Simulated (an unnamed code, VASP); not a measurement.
# Cross-check of Si27C26 (V_C) between VASP and the unnamed code

Wanted: the spread between two codes on one cell, functional and k mesh. Of the first pair: The structure shown is the start of the unnamed-code relaxation below; VASP solves that cell, so the two are compared at the walk's first step.

Program: the unnamed code. Level of theory: plane waves, with VASP 6.6.1 beside it; r2SCAN. Results are calculated unless marked as measured.

## (1) Starting point

The cell holds 53 atoms: 27 Si and 26 C. Cell: a = 9.519 Å, b = 9.519 Å, c = 9.519 Å, α = 60.0°, β = 60.0°, γ = 60.0°. It derives from SiC (SiC (F-43m)). Nearest the centre at fractional (0.417, 0.417, 0.417): Si14 at 1.91 Å, Si15 at 1.93 Å, Si23 at 1.93 Å, Si17 at 1.99 Å, C46 at 3.12 Å, C32 at 3.13 Å, C48 at 3.15 Å, C41 at 3.15 Å. The cell carries charge −2.

## (2) the unnamed code: relaxation, r2SCAN

The unnamed code runs on its PAW soft_1 files.

The two programs are compared at the cell with which this relaxation starts, whose forces are those of its first step.

Contents of input.yaml:

```yaml
crystal:
  lattice:
    - [0.0, 6.73093539, 6.73093539]
    - [6.73093539, 0.0, 6.73093539]
    - [6.73093539, 6.73093539, 0.0]
  atoms:
    - { symbol: Si, position: [0.0, 0.0, 0.0] }
    - { symbol: C, position: [0.08333333, 0.08333333, 0.08333333] }
    - { symbol: Si, position: [0.0, 0.0, 0.33333333] }
    - { symbol: C, position: [0.08333333, 0.08333333, 0.41666667] }
    - { symbol: Si, position: [0.0, 0.0, 0.66666667] }
    - { symbol: C, position: [0.08333333, 0.08333333, 0.75] }
    - { symbol: Si, position: [0.0, 0.33333333, 0.0] }
    - { symbol: C, position: [0.08333333, 0.41666667, 0.08333333] }
    - { symbol: Si, position: [0.0, 0.33333333, 0.33333333] }
    - { symbol: C, position: [0.08333333, 0.41666667, 0.41666667] }
    - { symbol: Si, position: [0.0, 0.33333333, 0.66666667] }
    - { symbol: C, position: [0.08333333, 0.41666667, 0.75] }
    - { symbol: Si, position: [0.0, 0.66666667, 0.0] }
    - { symbol: C, position: [0.08333333, 0.75, 0.08333333] }
    - { symbol: Si, position: [0.0, 0.66666667, 0.33333333] }
    - { symbol: C, position: [0.08333333, 0.75, 0.41666667] }
    - { symbol: Si, position: [0.0, 0.66666667, 0.66666667] }
    - { symbol: C, position: [0.08333333, 0.75, 0.75] }
    - { symbol: Si, position: [0.33333333, 0.0, 0.0] }
    - { symbol: C, position: [0.41666667, 0.08333333, 0.08333333] }
    - { symbol: Si, position: [0.33333333, 0.0, 0.33333333] }
    - { symbol: C, position: [0.41666667, 0.08333333, 0.41666667] }
    - { symbol: Si, position: [0.33333333, 0.0, 0.66666667] }
    - { symbol: C, position: [0.41666667, 0.08333333, 0.75] }
    - { symbol: Si, position: [0.33333333, 0.33333333, 0.0] }
    - { symbol: C, position: [0.41666667, 0.41666667, 0.08333333] }
    - { symbol: Si, position: [0.33333333, 0.33333333, 0.33333333] }
    - { symbol: Si, position: [0.33333333, 0.33333333, 0.66666667] }
    - { symbol: C, position: [0.41666667, 0.41666667, 0.75] }
    - { symbol: Si, position: [0.33333333, 0.66666667, 0.0] }
    - { symbol: C, position: [0.41666667, 0.75, 0.08333333] }
    - { symbol: Si, position: [0.33333333, 0.66666667, 0.33333333] }
    - { symbol: C, position: [0.41666667, 0.75, 0.41666667] }
    - { symbol: Si, position: [0.33333333, 0.66666667, 0.66666667] }
    - { symbol: C, position: [0.41666667, 0.75, 0.75] }
    - { symbol: Si, position: [0.66666667, 0.0, 0.0] }
    - { symbol: C, position: [0.75, 0.08333333, 0.08333333] }
    - { symbol: Si, position: [0.66666667, 0.0, 0.33333333] }
    - { symbol: C, position: [0.75, 0.08333333, 0.41666667] }
    - { symbol: Si, position: [0.66666667, 0.0, 0.66666667] }
    - { symbol: C, position: [0.75, 0.08333333, 0.75] }
    - { symbol: Si, position: [0.66666667, 0.33333333, 0.0] }
    - { symbol: C, position: [0.75, 0.41666667, 0.08333333] }
    - { symbol: Si, position: [0.66666667, 0.33333333, 0.33333333] }
    - { symbol: C, position: [0.75, 0.41666667, 0.41666667] }
    - { symbol: Si, position: [0.66666667, 0.33333333, 0.66666667] }
    - { symbol: C, position: [0.75, 0.41666667, 0.75] }
    - { symbol: Si, position: [0.66666667, 0.66666667, 0.0] }
    - { symbol: C, position: [0.75, 0.75, 0.08333333] }
    - { symbol: Si, position: [0.66666667, 0.66666667, 0.33333333] }
    - { symbol: C, position: [0.75, 0.75, 0.41666667] }
    - { symbol: Si, position: [0.66666667, 0.66666667, 0.66666667] }
    - { symbol: C, position: [0.75, 0.75, 0.75] }
  host:
    repeats: [3, 3, 3]
    atoms:
      - { symbol: Si, position: [0.0, 0.0, 0.0] }
      - { symbol: C, position: [0.25, 0.25, 0.25] }
total_charge: -2
basis:
  ecutwfc: 500
  xc_grid: 2
hamiltonian:
  xc: r2scan
  pseudopotentials: { kind: paw, paw: { folder: soft_1 } }
kpoints:
  mp_grid: { grid: [2, 2, 2], shift: [0.5, 0.5, 0.5] }
scf:
  occupations: { method: fixed }
  max_iter: 60
output:
  forces: true
  charged_corrections:
    epsilon: 7.06
    static_epsilon: 10.43
    defect_position: [0.416667, 0.416667, 0.416667]
relax:
  f_tol: 0.02
  max_steps: 80
  random_displacement: { amplitude: 0.05, seed: 5751 }
checkpoint:
  write: "../qm2.relax.run"
  compress: false
  write_wavefunctions: true
  write_every: 100000
```

Launch:

```sh
dft run input.yaml --threads 4 --pin off --max-ram 7536MiB --backend cpu --events-out ev --progress --plain --runs-dir out
```

Numbers of over 12 decimals in the logs are rounded to 6 here.

Output:

```text
Engine: dft, aarch64-unknown-linux-gnu
Pseudopotentials: kind: paw
Pseudopotential: Si, paw, valence charge 4, recommended cutoff 500 eV (meta_gga), soft_1/Si.paw
Pseudopotential: C, paw, valence charge 4, recommended cutoff 500 eV (meta_gga), soft_1/C.paw
Functional definition: r2SCAN
  parameter k0 = 0.174
  parameter k1 = 0.065
  parameter a1 = 4.9479
  exchange = r2scan_x(k0 = k0, k1 = k1, a1 = a1)
  correlation = r2scan_c
Crystal: 53 atoms, lattice volume = 609.897 Å³
Basis set: ecut = 500 eV, 15473 PW (Γ), exchange–correlation on 144×144×144 points (8 copies of the dense FFT grid, shifted against one another)
Bands: 160, of which v1, the nominal top of the filled ones, is band 107 counted from 1 (106 counted from 0)
Symmetry: 1 space group operations
k-points: 4 of 8 (time reversal used)
Non-local potential: Si, projectors of the file, l = 0: 2, l = 1: 2, l = 2: 1
Non-local potential: C, projectors of the file, l = 0: 2, l = 1: 2, l = 2: 1
PAW form: soft (Blöchl's): semilocal exchange-correlation on the pseudo side does not see the compensation charge
PAW frozen core: Si, regenerated for the run's functional (the file was generated under x = pbe(κ = 0.804, μ = 0.219515), c = pbe(β = 0.066725))
PAW frozen core: C, regenerated for the run's functional (the file was generated under x = pbe(κ = 0.804, μ = 0.219515), c = pbe(β = 0.066725))
PAW one-centre angular grid: Si, 302 points (default); XC on 160 Gauss nodes
PAW one-centre angular grid: C, 302 points (default); XC on 219 of its mesh's 2255 points in the sphere
Initial density: superposition of atomic densities (chi_scale 0.1, normalization cell, long waves kept (reshape's long-wave potential 0.09 eV rms))
Initial wavefunctions: pseudopotential atomic-orbital guess
Functional: x = r2scan, c = r2scan; τ floored in thin density (d = 2e-4 eV/Å³)
SCF iter   1: F=—  HF=-23805.051167 eV  |F-HF|=—  |Δ(HF+E_count)|=         —  Δρ=1.10e-1  dr2=9.47e1  dr2_τ=1.06e1  ethr=3.10e-3  ⟨swp⟩=5.0  Hψ=2233  notcnv=0  defer=202
preconditioner: auto → Resta (q_TF=auto, 2.291 Å⁻¹)  ε∞=4.1  [insulator: Δε(μ)=0.028 eV  Ē_g=12.563 eV  n_scr=136 (ndim 8)  ℏωp=22.0 eV  f_vac=0.000  ε∞_Penn≈4.1]
SCF iter   2: F=—  HF=-23783.234867 eV  |F-HF|=—  |Δ(HF+E_count)|=    2.18e1  Δρ=4.14e-2  dr2=9.35e0  dr2_τ=1.13e0  ethr=3.10e-3  ⟨swp⟩=4.0  Hψ=1453  notcnv=0  defer=202
SCF iter   3: F=—  HF=-23784.222834 eV  |F-HF|=—  |Δ(HF+E_count)|=   9.88e-1  Δρ=1.85e-2  dr2=2.21e0  dr2_τ=4.60e-2  ethr=3.10e-3  ⟨swp⟩=3.0  Hψ=1089  notcnv=0  defer=202
SCF iter   4: F=—  HF=-23784.441216 eV  |F-HF|=—  |Δ(HF+E_count)|=   2.18e-1  Δρ=7.10e-3  dr2=1.08e0  dr2_τ=1.86e-2  ethr=1.03e-3  ⟨swp⟩=3.0  Hψ=666  notcnv=0  defer=202
SCF iter   5: F=—  HF=-23784.343830 eV  |F-HF|=—  |Δ(HF+E_count)|=   9.74e-2  Δρ=1.72e-3  dr2=5.37e-2  dr2_τ=5.15e-4  ethr=5.04e-4  ⟨swp⟩=2.0  Hψ=688  notcnv=0  defer=204
SCF iter   6: F=—  HF=-23784.345856 eV  |F-HF|=—  |Δ(HF+E_count)|=   2.03e-3  Δρ=1.44e-3  dr2=4.12e-2  dr2_τ=4.14e-4  ethr=2.51e-5  ⟨swp⟩=3.0  Hψ=663  notcnv=0  defer=204
SCF iter   7: F=—  HF=-23784.343240 eV  |F-HF|=—  |Δ(HF+E_count)|=   2.62e-3  Δρ=7.20e-4  dr2=1.15e-2  dr2_τ=3.12e-5  ethr=1.92e-5  ⟨swp⟩=2.0  Hψ=468  notcnv=0  defer=204
SCF iter   8: F=—  HF=-23784.343000 eV  |F-HF|=—  |Δ(HF+E_count)|=   2.40e-4  Δρ=5.24e-4  dr2=5.10e-3  dr2_τ=5.03e-5  ethr=5.37e-6  ⟨swp⟩=2.0  Hψ=469  notcnv=0  defer=204
SCF iter   9: F=—  HF=-23784.342506 eV  |F-HF|=—  |Δ(HF+E_count)|=   4.94e-4  Δρ=1.75e-4  dr2=5.45e-4  dr2_τ=1.58e-6  ethr=2.38e-6  ⟨swp⟩=1.0  Hψ=640  notcnv=0  defer=187
SCF iter  10: F=—  HF=-23784.342477 eV  |F-HF|=—  |Δ(HF+E_count)|=   2.92e-5  Δρ=4.43e-5  dr2=2.83e-5  dr2_τ=4.80e-7  ethr=2.55e-7  ⟨swp⟩=2.0  Hψ=461  notcnv=0  defer=187
SCF iter  11: F=-23784.342476 eV  HF=-23784.342477 eV  |F-HF|=9.77e-7  |Δ(HF+E_count)|=   1.18e-7  Δρ=1.21e-5  dr2=1.71e-6  dr2_τ=1.19e-7  ethr=4.67e-9  ⟨swp⟩=4.8  Hψ=1915  notcnv=0
SCF 1 converged in 11 iterations: F = -23784.342476 eV  dr2 = 1.71e-6
  greatest PAW one-centre occupation: 0.659 electrons in one spin orbital (limit 2), on the C atom at site 42 (counted from 0), in its partial waves of l = 0
relax step   1: F+E_penalty+E_count = -23784.34247590 eV  Δ(F+E_penalty+E_count) = +0.000e0 eV  max|allowed force component| = 1.614e0 eV/Å  Δτ_max = 0.0000 Å  (11 SCF iters, dr2 threshold 1.00e-5 eV, accepted)
Initial density: handed on by an earlier stage of this run
Initial wavefunctions: those handed on with the density
iter 1 solved again at ethr=1.68e-4 eV; its pass at ethr=3.10e-3 eV (dr2=3.60e-1 eV) is discarded
SCF iter   1: F=—  HF=-23785.281281 eV  |F-HF|=—  |Δ(HF+E_count)|=         —  Δρ=7.08e-3  dr2=3.54e-1  dr2_τ=3.92e-1  ethr=1.68e-4  ⟨swp⟩=1.2  Hψ=2235  notcnv=0  defer=195
[...]
k-point 2: bands = [... 103 lower, 7.7262, 7.7873, 8.9412, 9.3759, 10.4064, 10.9464, 11.5457, 11.6973, ... 49 higher]
  k-point 3: bands = [... 103 lower, 7.7285, 7.7865, 8.9421, 9.3763, 10.4056, 10.9470, 11.5466, 11.6979, ... 49 higher]
--- Relaxed structure (26 steps of the walk, 24 accepted, 0 SCFs on fresh bases) ---
  F+E_penalty+E_count = -23786.04857837 eV   max|allowed force component| = 1.675e-2 eV/Å
  atoms:
    - { symbol: Si, position: [-0.000312439, 0.00154422, -0.000364066] }
    - { symbol: C, position: [0.083909, 0.085835, 0.080327] }
    - { symbol: Si, position: [-0.00057981, 0.00130685, 0.331863] }
    - { symbol: C, position: [0.083176, 0.085193, 0.415132] }
    - { symbol: Si, position: [-0.000571361, 0.00137927, 0.666321] }
    - { symbol: C, position: [0.082632, 0.084564, 0.750037] }
    - { symbol: Si, position: [0.00245139, 0.336898, -0.0077099] }
    - { symbol: C, position: [0.083954, 0.418421, 0.080354] }
    - { symbol: Si, position: [-0.000522663, 0.335998, 0.331772] }
    - { symbol: C, position: [0.075489, 0.417795, 0.418154] }
    - { symbol: Si, position: [-0.00324655, 0.337215, 0.668586] }
    - { symbol: C, position: [0.075772, 0.424321, 0.744260] }
    - { symbol: Si, position: [-0.000350462, 0.667591, -0.00034708] }
    - { symbol: C, position: [0.081445, 0.750754, 0.085535] }
    - { symbol: Si, position: [-0.0020132, 0.667128, 0.336251] }
    - { symbol: C, position: [0.075348, 0.757317, 0.418226] }
    - { symbol: Si, position: [-0.00341377, 0.666054, 0.668692] }
    - { symbol: C, position: [0.082526, 0.751399, 0.750101] }
    - { symbol: Si, position: [0.334936, 0.00440637, -0.00775043] }
    - { symbol: C, position: [0.416512, 0.085873, 0.080364] }
    - { symbol: Si, position: [0.334000, 0.00144091, 0.331796] }
    - { symbol: C, position: [0.415963, 0.077193, 0.418186] }
    - { symbol: Si, position: [0.335240, -0.00135437, 0.668613] }
    - { symbol: C, position: [0.422121, 0.078326, 0.743989] }
    - { symbol: Si, position: [0.334892, 0.336863, -0.00777575] }
    - { symbol: C, position: [0.413728, 0.415579, 0.090984] }
    - { symbol: Si, position: [0.323646, 0.325300, 0.352542] }
    - { symbol: Si, position: [0.368944, 0.370044, 0.559491] }
    - { symbol: C, position: [0.422063, 0.424159, 0.743703] }
    - { symbol: Si, position: [0.332271, 0.664842, 0.00628966] }
    - { symbol: C, position: [0.413685, 0.747935, 0.091133] }
    - { symbol: Si, position: [0.323336, 0.666971, 0.352737] }
    - { symbol: C, position: [0.415602, 0.757414, 0.418223] }
    - { symbol: Si, position: [0.335063, 0.666065, 0.668564] }
    - { symbol: C, position: [0.414083, 0.749418, 0.755421] }
    - { symbol: Si, position: [0.665646, 0.00158798, -0.000370087] }
    - { symbol: C, position: [0.748870, 0.083302, 0.085518] }
    - { symbol: Si, position: [0.665383, -0.000359585, 0.336258] }
    - { symbol: C, position: [0.755516, 0.077147, 0.418111] }
    - { symbol: Si, position: [0.664058, -0.0012715, 0.668548] }
    - { symbol: C, position: [0.749360, 0.084509, 0.750047] }
    - { symbol: Si, position: [0.662978, 0.334211, 0.00624134] }
    - { symbol: C, position: [0.746125, 0.415463, 0.091226] }
    - { symbol: Si, position: [0.665241, 0.325047, 0.352602] }
    - { symbol: C, position: [0.755411, 0.417604, 0.418077] }
    - { symbol: Si, position: [0.663969, 0.337044, 0.668422] }
    - { symbol: C, position: [0.747453, 0.415969, 0.755296] }
    - { symbol: Si, position: [0.663051, 0.664797, 0.00625428] }
    - { symbol: C, position: [0.748822, 0.750745, 0.085551] }
    - { symbol: Si, position: [0.665286, 0.667162, 0.336214] }
    - { symbol: C, position: [0.748104, 0.749886, 0.420542] }
    - { symbol: Si, position: [0.663987, 0.665902, 0.672497] }
    - { symbol: C, position: [0.747451, 0.749608, 0.755362] }
```

Run time: 8.6 min. Hardware: 4 threads of Arm Neoverse V1, shared host; peak memory 2.9 GiB.

In the SCF lines HF is the Harris–Foulkes energy and dr2 the Hartree energy of the density residual, in eV; the loop may stop once dr2 is under the threshold and the program's other checks hold. Hψ counts applications of the Hamiltonian.

(Part 1 of 2 ends here.)

[Lines on the potential files, build, host, timing and source positions are cut from VASP's logs without a mark.]

[Logs are printed without paths, hosts, clocks, repeated set-up lines and the standing remarks that a program may print on its own settings, such as how far it seeks lower states.]

[Hosts, paths, dates, database ids (printed as entryN), source tags and the programs' standing remarks are cut or masked in the printed files.]

[VASP runs that did not converge can be left out without a line of their own.]
